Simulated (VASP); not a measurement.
VASP, PAW. Band gap of Se (trig) (no spin-orbit coupling). Without a dispersion term in the relaxation, distances and binding between the weakly bound layers, chains or molecules are unreliable, and so is what depends on them.

| level | band gap (eV) |
|---|---|
| AM05 (own cell) | 0.68 |

Problem. Estimate the band gap from rev-vdW-DF2 (own cell), PBE-D3(BJ) (own cell), r2SCAN (own cell).

Solution. 
The rev-vdW-DF2 (own cell) comes out as 0.45 eV. The PBE-D3(BJ) (own cell) is 0.46 eV and the r2SCAN (own cell) comes out as 1.32 eV.

Only levels that ran to the end are used. Left out are those held back, those with too coarse a band path, GW runs whose mesh misses a band edge, hybrids' fits of cells that aren't cubic and levels without matching references; a question may draw on a part of the rest.

The compound is Se in the trig structure.
